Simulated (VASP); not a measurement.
# MnSi (Brownleeite): how numerical settings change the zone-centre modes

Aim: test the modes of MnSi (Brownleeite) against the numerical settings. The starting structure is a measured crystal structure from the Crystallography Open Database.

Main program and level: VASP 6.6.1; Kohn-Sham DFT with plane waves and PAW; LDA+U (Mn d 3.9 eV).

**1. The starting structure**

It takes space group P2_13 (No. 198, cubic). The conventional cell has a = 4.558 Å, b = 4.558 Å, c = 4.558 Å, α = 90.00°, β = 90.00°, γ = 90.00°. Nearest to Mn lie 7 Si at 2.31 to 2.54 Å. Si has 7 Mn at 2.31 to 2.54 Å nearest. Farther neighbours are not listed.

As a file:

```
Mn Si
1.0
     4.55800    0.00000    0.00000
     0.00000    4.55800    0.00000
     0.00000    0.00000    4.55800
Mn Si
4 4
Direct
  0.86200 0.63800 0.36200
  0.63800 0.36200 0.86200
  0.36200 0.86200 0.63800
  0.13800 0.13800 0.13800
  0.15500 0.34500 0.65500
  0.34500 0.65500 0.15500
  0.65500 0.15500 0.34500
  0.84500 0.84500 0.84500
```

**2. Reference modes**

The cell comes from a relaxation at this level, not shown (97.82 Å³).

Contents of INCAR:

```
SYSTEM = MnSi
PREC = Accurate
ENCUT = 450
EDIFF = 1E-08
NELM = 100
ISMEAR = 0
SIGMA = 0.05
LREAL = .FALSE.
ALGO = Normal
GGA = CA
NBANDS = 56
ISPIN = 2
MAGMOM = 4 4 4 4 0 0 0 0
LDAU = .TRUE.
LDAUTYPE = 2
LDAUL = 2 -1
LDAUU = 3.9 0
LDAUJ = 0 0
LDAUPRINT = 1
LASPH = .TRUE.
LMAXMIX = 4
LORBIT = 11
LWAVE = .FALSE.
LCHARG = .FALSE.
KPAR = 8
IBRION = 6
NFREE = 2
POTIM = 0.015
NSW = 1
ISIF = 2
```

Contents of POSCAR:

```
MnSi
1.0
    4.6076859470      0.0000000000      0.0000000000
    0.0000000000      4.6076859470      0.0000000000
    0.0000000000      0.0000000000      4.6076859470
Mn Si
4 4
Direct
    0.8588739493      0.6411260507      0.3588739493
    0.6411260507      0.3588739493      0.8588739493
    0.3588739493      0.8588739493      0.6411260507
    0.1411260507      0.1411260507      0.1411260507
    0.1552395211      0.3447604789      0.6552395211
    0.3447604789      0.6552395211      0.1552395211
    0.6552395211      0.1552395211      0.3447604789
    0.8447604789      0.8447604789      0.8447604789
```

Contents of KPOINTS:

```
Automatic mesh
0
Gamma
6 6 6
0 0 0
```

PAW data sets: Mn_pv and Si (LDA family, release 64).

Command:

```
$ mpirun -np 8 vasp_std
```

The program printed:

```text
[banner, memory and clock lines left out]
running    8 mpi-ranks, on    1 nodes
 distrk:  each k-point on    1 cores,    8 groups
 distr:  one band on    1 cores,    1 groups

 POSCAR found type information on POSCAR MnSi
 POSCAR found :  2 types and       8 ions
|                                                                             |
|           W    W    AA    RRRRR   N    N  II  N    N   GGGG   !!!           |
|           W    W   A  A   R    R  NN   N  II  NN   N  G    G  !!!           |
|           W    W  A    A  R    R  N N  N  II  N N  N  G       !!!           |
|           W WW W  AAAAAA  RRRRR   N  N N  II  N  N N  G  GGG   !            |
|           WW  WW  A    A  R   R   N   NN  II  N   NN  G    G                |
|           W    W  A    A  R    R  N    N  II  N    N   GGGG   !!!           |
|                                                                             |
|     For optimal performance we recommend to set                             |
|       NCORE = 2 up to number-of-cores-per-socket                            |
|     NCORE specifies how many cores store one orbital (NPAR=cpu/NCORE).      |
|     This setting can greatly improve the performance of VASP for DFT.       |
|     The default, NCORE=1 might be grossly inefficient on modern             |
|     multi-core architectures or massively parallel machines. Do your        |
|     Unfortunately you need to use the default for GW and RPA                |
|     calculations (for HF NCORE is supported but not extensively tested      |
|     yet).                                                                   |
|                                                                             |

 LDA part: xc-table for (Slater(with rela. corr.)+CA(PZ))
 , standard interpolation
 POSCAR, INCAR and KPOINTS ok, starting setup
 FFT: planning ... GRIDC
 FFT: planning ... GRID_SOFT
 FFT: planning ... GRID
 WAVECAR not read
 entering main loop
       N       E                     dE             d eps       ncg     rms          rms(c)
DAV:   1     0.755669061267E+03    0.75567E+03   -0.31934E+04  5408   0.129E+03
DAV:   2    -0.183457805547E+01   -0.75750E+03   -0.71116E+03  5376   0.411E+02
DAV:   3    -0.553031056022E+02   -0.53469E+02   -0.51457E+02  5840   0.121E+02
DAV:   4    -0.564948579572E+02   -0.11918E+01   -0.11851E+01  6248   0.177E+01
DAV:   5    -0.565139175142E+02   -0.19060E-01   -0.19057E-01  5896   0.244E+00    0.352E+01
DAV:   6    -0.565638672024E+02   -0.49950E-01   -0.43786E+01  5840   0.589E+01    0.282E+01
DAV:   7    -0.523512328857E+02    0.42126E+01   -0.15209E+01  5848   0.352E+01    0.965E+00
DAV:   8    -0.524043074315E+02   -0.53075E-01   -0.75121E-01  6128   0.320E+00    0.481E+00
DAV:   9    -0.523962109310E+02    0.80965E-02   -0.16747E-01  6112   0.279E+00    0.202E+00
DAV:  10    -0.523954968539E+02    0.71408E-03   -0.36545E-02  6248   0.121E+00    0.109E+00
DAV:  11    -0.523962140667E+02   -0.71721E-03   -0.44831E-03  6448   0.490E-01    0.344E-01
DAV:  12    -0.523964265654E+02   -0.21250E-03   -0.92912E-04  6208   0.127E-01    0.119E-01
DAV:  13    -0.523964706072E+02   -0.44042E-04   -0.70438E-05  6040   0.414E-02    0.513E-02
DAV:  14    -0.523964911057E+02   -0.20499E-04   -0.29168E-05  6312   0.349E-02    0.142E-02
DAV:  15    -0.523964931053E+02   -0.19995E-05   -0.61856E-06  6008   0.124E-02    0.814E-03
DAV:  16    -0.523964937771E+02   -0.67184E-06   -0.36275E-07  6376   0.334E-03    0.389E-03
DAV:  17    -0.523964942147E+02   -0.43762E-06   -0.25230E-07  6072   0.251E-03    0.231E-03
DAV:  18    -0.523964943058E+02   -0.91062E-07   -0.10433E-07  5616   0.138E-03    0.823E-04
DAV:  19    -0.523964943125E+02   -0.67121E-08   -0.14881E-08  4032   0.618E-04
   1 F= -.52396494E+02 E0= -.52394141E+02  d E =-.470753E-02  mag=    10.3070
[...]
2 F= -.52395351E+02 E0= -.52393007E+02  d E =-.468760E-02  mag=    10.3013
[...]
3 F= -.52395359E+02 E0= -.52392983E+02  d E =-.475121E-02  mag=    10.3127
[...]
4 F= -.52395501E+02 E0= -.52393123E+02  d E =-.475538E-02  mag=    10.3056
 Finite differences progress:
  Degree of freedom:   2/  2
  Displacement:        1/  2
  Total:               3/  4
 bond charge predicted
       N       E                     dE             d eps       ncg     rms          rms(c)
DAV:   1    -0.523950035677E+02    0.49713E-03   -0.10746E-01 25104   0.111E+00    0.215E-01
DAV:   2    -0.523962900169E+02   -0.12864E-02   -0.11025E-02 30864   0.120E+00    0.356E-01
DAV:   3    -0.523955580854E+02    0.73193E-03   -0.26546E-03 28888   0.835E-01    0.937E-02
DAV:   4    -0.523954921122E+02    0.65973E-04   -0.27151E-04 28104   0.137E-01    0.399E-02
DAV:   5    -0.523954976976E+02   -0.55854E-05   -0.59297E-05 30568   0.515E-02    0.221E-02
DAV:   6    -0.523955008158E+02   -0.31181E-05   -0.13388E-05 29416   0.446E-02    0.163E-02
DAV:   7    -0.523955009228E+02   -0.10699E-06   -0.57385E-06 29296   0.416E-02    0.102E-02
DAV:   8    -0.523955016568E+02   -0.73398E-06   -0.16855E-06 30472   0.165E-02    0.350E-03
DAV:   9    -0.523955018818E+02   -0.22506E-06   -0.44113E-07 28560   0.450E-03    0.181E-03
DAV:  10    -0.523955019369E+02   -0.55115E-07   -0.69462E-08 27000   0.249E-03    0.102E-03
DAV:  11    -0.523955019689E+02   -0.31934E-07   -0.37383E-08 21056   0.259E-03    0.992E-04
DAV:  12    -0.523955019749E+02   -0.60572E-08   -0.24189E-08 18520   0.244E-03
   5 F= -.52395502E+02 E0= -.52393166E+02  d E =-.467173E-02  mag=    10.3090
 Finite differences progress:
  Degree of freedom:   2/  2
  Displacement:        2/  2
  Total:               4/  4
```

Elapsed: 7.4 min, on 8 MPI ranks of AMD EPYC 7R43, shared host; peak memory 8.6 GiB; 47 min of CPU time.

Lines that name or quote the potential files are left out of all logs, and their timing lines are given in words.

[end of part 1 of 3]

[Lines on the potential files, build, host, timing and source positions are cut from VASP's logs without a mark.]

[Logs are printed without paths, hosts, clocks, repeated set-up lines and the standing remarks that a program may print on its own settings, such as how far it seeks lower states.]

[Hosts, paths, dates, database ids (printed as entryN), source tags and the programs' standing remarks are cut or masked in the printed files.]
